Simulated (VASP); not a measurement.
# ZrPbO3 (Pm-3m) in VASP: a series of runs

One crystal, ZrPbO3, is run at these levels: PBEsol; tasks: single point.

Everything below comes from runs of VASP 6.6.1. Logs are shortened: lines on timing, memory, paths and dates and some standing lists are left out, and cuts for length are marked.

**1. The crystal as given**

Symmetry: Pm-3m, No. 221, cubic system. The conventional cell has a = 4.140 Å, b = 4.140 Å, c = 4.140 Å, α = 90.00°, β = 90.00°, γ = 90.00°. Pb (site symmetry m-3m) has 12 O at 2.93 Å as nearest neighbours. Zr (site symmetry m-3m) has 6 O at 2.07 Å as nearest neighbours. O (site symmetry 4/mmm) is surrounded by 2 Zr at 2.07 Å.

The cell was built by a generator and needn't be a form met in nature.

**2. Single point, PBEsol**

INCAR reads:

```
ALGO = Normal ; EDIFF = 1E-6
ENCUT = 520 ; GGA = PS
ISIF = 2 ; ISMEAR = 0
LASPH = T ; LCHARG = F
LREAL = F ; LWAVE = F
NBANDS = 30 ; NELM = 60
PREC = Accurate ; SIGMA = 0.1
```

KPOINTS reads:

```
k-points
0
Gamma
  4 4 4
```

POSCAR reads:

```
ZrPbO3
1.0
    4.1400000000      0.0000000000      0.0000000000
    0.0000000000      4.1400000000      0.0000000000
    0.0000000000      0.0000000000      4.1400000000
Pb Zr O
1 1 3
Direct
    0.0000000000      0.0000000000      0.0000000000
    0.5000000000      0.5000000000      0.5000000000
    0.5000000000      0.5000000000      0.0000000000
    0.5000000000      0.0000000000      0.5000000000
    0.0000000000      0.5000000000      0.5000000000
```

Potentials or basis: VASP PAW PBE potentials, release 64 (Pb_d, Zr_sv, O).

Started as:

```console
$ cat potpaw_PBE.64/Pb_d/POTCAR potpaw_PBE.64/Zr_sv/POTCAR potpaw_PBE.64/O/POTCAR > POTCAR
$ mpirun -np 1 vasp_std > vasp.out
```

OUTCAR:

```text
EDIFF = 1E-6
   ENCUT = 520
   GGA = PS
   ISIF = 2
   ISMEAR = 0
   LASPH = T
   LREAL = F
   NELM = 60
   PREC = Accurate

 ion  position               nearest neighbor table
   1  0.000  0.000  0.000-   3 2.93   4 2.93   5 2.93   4 2.93   5 2.93   3 2.93   5 2.93   5 2.93
                             3 2.93   4 2.93   4 2.93   3 2.93   2 3.59   2 3.59   2 3.59   2 3.59
   2  0.500  0.500  0.500-   3 2.07   4 2.07   5 2.07   3 2.07   4 2.07   5 2.07   1 3.59   1 3.59
                             1 3.59   1 3.59   1 3.59   1 3.59   1 3.59   1 3.59
   3  0.500  0.500  0.000-   2 2.07   2 2.07   1 2.93   1 2.93   1 2.93   1 2.93
   4  0.500  0.000  0.500-   2 2.07   2 2.07   1 2.93   1 2.93   1 2.93   1 2.93
   5  0.000  0.500  0.500-   2 2.07   2 2.07   1 2.93   1 2.93   1 2.93   1 2.93

  LATTYP: Found a simple cubic cell.
 ALAT       =     4.1400000000

  Lattice vectors:

 A1 = (   4.1400000000,   0.0000000000,   0.0000000000)
 A2 = (   0.0000000000,   4.1400000000,   0.0000000000)
 A3 = (   0.0000000000,   0.0000000000,   4.1400000000)

Analysis of symmetry for initial positions (statically):
=====================================================================
 Subroutine PRICEL returns:
 Original cell was already a primitive cell.

 Routine SETGRP: Setting up the symmetry group for a
 simple cubic supercell.

 Subroutine GETGRP returns: Found 48 space group operations
 (whereof 48 operations were pure point group operations)
 out of a pool of 48 trial point group operations.

The static configuration has the point symmetry O_h .

Analysis of symmetry for dynamics (positions and initial velocities):
=====================================================================
 Subroutine PRICEL returns:
 Original cell was already a primitive cell.

 Routine SETGRP: Setting up the symmetry group for a
 simple cubic supercell.

 Subroutine GETGRP returns: Found 48 space group operations
 (whereof 48 operations were pure point group operations)
 out of a pool of 48 trial point group operations.

The dynamic configuration has the point symmetry O_h .

 Subroutine INISYM returns: Found 48 space group operations
 (whereof 48 operations are pure point group operations),
 and found     1 'primitive' translations

----------------------------------------------------------------------------------------

                                     Primitive cell

  volume of cell :      70.9579

  direct lattice vectors                    reciprocal lattice vectors
     4.140000000  0.000000000  0.000000000     0.241545894  0.000000000  0.000000000
     0.000000000  4.140000000  0.000000000     0.000000000  0.241545894  0.000000000
     0.000000000  0.000000000  4.140000000     0.000000000  0.000000000  0.241545894

  length of vectors
     4.140000000  4.140000000  4.140000000     0.241545894  0.241545894  0.241545894

  position of ions in fractional coordinates (direct lattice)
     0.000000000  0.000000000  0.000000000
     0.500000000  0.500000000  0.500000000
     0.500000000  0.500000000  0.000000000
     0.500000000  0.000000000  0.500000000
     0.000000000  0.500000000  0.500000000

  ion indices of the primitive-cell ions
   primitive index   ion index
                 1           1
                 2           2
                 3           3
                 4           4
                 5           5

----------------------------------------------------------------------------------------

 KPOINTS: k-points

Automatic generation of k-mesh.
 Grid dimensions read from file:
 generate k-points for:    4    4    4

 Generating k-lattice:

  Cartesian coordinates                     Fractional coordinates (reciprocal lattice)
     0.060386473  0.000000000  0.000000000     0.250000000  0.000000000  0.000000000
     0.000000000  0.060386473  0.000000000     0.000000000  0.250000000  0.000000000
     0.000000000  0.000000000  0.060386473     0.000000000  0.000000000  0.250000000

  Length of vectors
     0.060386473  0.060386473  0.060386473

  Shift w.r.t. Gamma in fractional coordinates (k-lattice)
     0.000000000  0.000000000  0.000000000

 Subroutine IBZKPT returns following result:
 ===========================================

 Found     10 irreducible k-points:

 Following reciprocal coordinates:
            Coordinates               Weight
  0.000000  0.000000  0.000000      1.000000
  0.250000  0.000000  0.000000      6.000000
  0.500000  0.000000  0.000000      3.000000
  0.250000  0.250000  0.000000     12.000000
  0.500000  0.250000  0.000000     12.000000
  0.500000  0.500000  0.000000      3.000000
  0.250000  0.250000  0.250000      8.000000
  0.500000  0.250000  0.250000     12.000000
  0.500000  0.500000  0.250000      6.000000
  0.500000  0.500000  0.500000      1.000000
   k-points           NKPTS =     10   k-points in BZ     NKDIM =     10   number of bands    NBANDS=     30
   number of dos      NEDOS =    301   number of ions     NIONS =      5
   total plane-waves  NPLWV =  32768
   dimension x,y,z NGX =    32 NGY =   32 NGZ =   32
   dimension x,y,z NGXF=    64 NGYF=   64 NGZF=   64
   ions per type =               1   1   3
   NGX,Y,Z   is equivalent  to a cutoff of  12.85, 12.85, 12.85 a.u.
   NGXF,Y,Z  is equivalent  to a cutoff of  25.70, 25.70, 25.70 a.u.
 SYSTEM =  unknown system
   PREC   = accura    normal or accurate (medium, high low for compatibility)
   ISTART =      0    job   : 0-new  1-cont  2-samecut
   ICHARG =      2    charge: 1-file 2-atom 10-const
   ISPIN  =      1    spin polarized calculation?
   LNONCOLLINEAR =      F non collinear calculations
   LSORBIT =      F    spin-orbit coupling
   LASPH  =      T    aspherical Exc in radial PAW
   ENCUT  =  520.0 eV  38.22 Ry    6.18 a.u.   7.70  7.70  7.70*2*pi/ulx,y,z
   NELM   =     60;   NELMIN=  2; NELMDL= -5     # of ELM steps
   EDIFF  = 0.1E-05   stopping-criterion for ELM
   LREAL  =      F    real-space projection
   EDIFFG = 0.1E-04   stopping-criterion for IOM
   NSW    =      0    number of steps for IOM
   IBRION =     -1    ionic relax: 0-MD 1-quasi-New 2-CG
   NFREE  =      0    steps in history (QN), initial steepest desc. (CG)
   ISIF   =      2    stress and relaxation
   ISYM   =      2    0-nonsym 1-usesym 2-fastsym
   POTIM  = 0.5000    time-step for ionic-motion
   TEBEG  =    0.0;   TEEND  =   0.0 temperature during run
   PSTRESS=    0.0 pullay stress
   NELECT =      44.0000    total number of electrons
   NUPDOWN=      -1.0000    fix difference up-down
   EMIN   =  10.00;   EMAX   =-10.00  energy-range for DOS
   EFERMI =   0.00;   METHOD = LEGACY
   ISMEAR =     0;   SIGMA  =   0.10  broadening in eV -4-tet -1-fermi 0-gaus
   EFERMI_NEDOS =   21; number of points for ismear=-14 and -15
   IALGO  =     38    algorithm
   IMIX   =      4    mixing-type and parameters
     AMIX     =   0.40;   BMIX     =  1.00
     AMIX_MAG =   1.60;   BMIX_MAG =  1.00
  volume/ion in A,a.u.               =      14.19        95.77
  Fermi-wavevector in a.u.,A,eV,Ry     =   1.396021  2.638098 26.516061  1.948876
  Thomas-Fermi vector in A             =   2.519416
   LORBIT       =      0    0 simple, 1 ext, 2 COOP (PROOUT), +10 PAW based schemes
   GGA     = PS    functional components
   LHFCALC =     F    Hartree Fock is set to
   AEXX    =    0.0000 exact exchange contribution
   IVDW    =     0    specifies the selected vdW correction
   LEPSILON=     F    determine dielectric tensor
   LRPA    =     F    only Hartree local field effects (RPA)
 non-spin polarized calculation
 Gauss-broadening in eV      SIGMA  =   0.10
  energy-cutoff  :      520.00
  volume of cell :       70.96
 maximum number of plane-waves:      1936
 NGX is ok and might be reduce to    32
   NGX = 15   NGY = 15   NGZ = 15

 number of electron      44.0000012 magnetization

 Free energy of the ion-electron system (eV)
  ---------------------------------------------------
  ext. energy  EPLUGINS =         0.00000000
  ---------------------------------------------------
  free energy    TOTEN  =       -41.08027852 eV

  energy without entropy =      -41.08027852  energy(sigma->0) =      -41.08027852

 E-fermi :   6.0273     XC(G=0): -11.2844

 val. band max:        5.4190747632   @ k =   0.5000   0.5000   0.0000
 cond. band min:       7.7452551338   @ k =   0.5000   0.0000   0.0000
 fundamental gap:      2.3261803706
 Fermi energy:         6.0272580737

 k-point     1 :       0.0000    0.0000    0.0000
  band No.  band energies     occupation
      1     -41.3301      2.00000
      2     -19.5738      2.00000
      3     -19.5738      2.00000
      4     -19.5738      2.00000
      5     -11.3224      2.00000
      6     -10.9064      2.00000
[... 22 lines left out ...]
     29      13.0787      0.00000
     30      13.0787      0.00000

 k-point     2 :       0.2500    0.0000    0.0000
  band No.  band energies     occupation
      1     -41.3280      2.00000
      2     -19.7294      2.00000
      3     -19.5702      2.00000
      4     -19.5702      2.00000
      5     -11.1356      2.00000
      6     -10.8202      2.00000
[... 22 lines left out ...]
     29      13.1601      0.00000
     30      14.7224      0.00000

 k-point     3 :       0.5000    0.0000    0.0000
  band No.  band energies     occupation
      1     -41.3259      2.00000
      2     -19.8746      2.00000
      3     -19.5666      2.00000
      4     -19.5666      2.00000
      5     -11.0283      2.00000
      6     -10.7002      2.00000
[... 22 lines left out ...]
     29      13.2114      0.00000
     30      15.7680      0.00000

 k-point     4 :       0.2500    0.2500    0.0000
  band No.  band energies     occupation
      1     -41.3259      2.00000
      2     -19.7263      2.00000
      3     -19.7228      2.00000
      4     -19.5664      2.00000
      5     -11.0191      2.00000
      6     -10.4904      2.00000
[... 22 lines left out ...]
     29      13.8987      0.00000
     30      15.6745      0.00000

 k-point     5 :       0.5000    0.2500    0.0000
  band No.  band energies     occupation
      1     -41.3238      2.00000
      2     -19.8688      2.00000
      3     -19.7197      2.00000
      4     -19.5625      2.00000
      5     -11.0180      2.00000
      6     -10.2774      2.00000
[... 22 lines left out ...]
     29      13.9949      0.00000
     30      16.7304      0.00000

 k-point     6 :       0.5000    0.5000    0.0000
  band No.  band energies     occupation
      1     -41.3218      2.00000
      2     -19.8629      2.00000
      3     -19.8629      2.00000
      4     -19.5585      2.00000
      5     -11.0973      2.00000
      6     -10.2431      2.00000
[... 22 lines left out ...]
     29      14.0768      0.00000
     30      17.5309      0.00000

 k-point     7 :       0.2500    0.2500    0.2500
  band No.  band energies     occupation
      1     -41.3238      2.00000
      2     -19.7225      2.00000
      3     -19.7189      2.00000
      4     -19.7189      2.00000
      5     -10.6442      2.00000
      6     -10.4915      2.00000
[... 22 lines left out ...]
     29      15.6614      0.00000
     30      15.6614      0.00000

 k-point     8 :       0.5000    0.2500    0.2500
  band No.  band energies     occupation
      1     -41.3218      2.00000
      2     -19.8638      2.00000
      3     -19.7164      2.00000
      4     -19.7150      2.00000
      5     -10.6468      2.00000
      6     -10.5215      2.00000
[... 22 lines left out ...]
     29      15.5694      0.00000
     30      16.9529      0.00000

 k-point     9 :       0.5000    0.5000    0.2500
  band No.  band energies     occupation
      1     -41.3197      2.00000
      2     -19.8589      2.00000
      3     -19.8589      2.00000
      4     -19.7116      2.00000
      5     -10.7057      2.00000
      6     -10.3684      2.00000
[... 22 lines left out ...]
     29      15.7026      0.00000
     30      17.0430      0.00000

 k-point    10 :       0.5000    0.5000    0.5000
  band No.  band energies     occupation
      1     -41.3177      2.00000
      2     -19.8549      2.00000
      3     -19.8549      2.00000
      4     -19.8549      2.00000
      5     -10.4611      2.00000
      6     -10.4611      2.00000
[... 22 lines left out ...]
     29      15.9060      0.00000
     30      15.9060      0.00000

------------------------ aborting loop because EDIFF is reached ----------------------------------------

  FORCE on cell =-STRESS in cart. coord.  units (eV):
  Direction    XX          YY          ZZ          XY          YZ          ZX
  --------------------------------------------------------------------------------------
  -------------------------------------------------------------------------------------
  Total        0.1892267      0.1892267      0.1892267     -0.0000000     -0.0000000     -0.0000000
  in kB        4.2725979      4.2725979      4.2725979     -0.0000000     -0.0000000     -0.0000000
  external PRESSURE =       4.2725979 kB  Pullay stress =       0.0000000 kB

 VOLUME and BASIS-vectors are now :
 -----------------------------------------------------------------------------
  energy-cutoff  :      520.00
  volume of cell :       70.96
      direct lattice vectors                 reciprocal lattice vectors
     4.140000000  0.000000000  0.000000000     0.241545894  0.000000000  0.000000000
     0.000000000  4.140000000  0.000000000     0.000000000  0.241545894  0.000000000
     0.000000000  0.000000000  4.140000000     0.000000000  0.000000000  0.241545894

 POSITION                                       TOTAL-FORCE (eV/Angst)
 -----------------------------------------------------------------------------------
      0.00000      0.00000      0.00000         0.000000      0.000000      0.000000
      2.07000      2.07000      2.07000         0.000000      0.000000      0.000000
      2.07000      2.07000      0.00000         0.000000      0.000000      0.000000
      2.07000      0.00000      2.07000         0.000000      0.000000      0.000000
      0.00000      2.07000      2.07000         0.000000      0.000000      0.000000
 -----------------------------------------------------------------------------------
    total drift:                                0.000000     -0.000000     -0.000000

  FREE ENERGIE OF THE ION-ELECTRON SYSTEM (eV)
  ---------------------------------------------------
  free  energy   TOTEN  =       -41.0802785217 eV

  energy  without entropy=      -41.0802785217  energy(sigma->0) =      -41.08027852
```

Wall time 11 s (1 thread of Intel Xeon 6975P-C (Granite Rapids), shared host); peak memory 0.18 GiB.

Results:

* Free energy: -41.0803 eV
* Pressure: 0.4 GPa
* Band gap on the k mesh: 2.33 eV, indirect (least direct gap 2.35 eV)

Caveat: the PAW data sets were made with another functional, which shifts forces and pressure a little; spin-orbit coupling is left out, which as a rule narrows the gap of such compounds by several tenths of an eV. A k mesh can miss the band edges.

(Continued in part 2 of 2.)
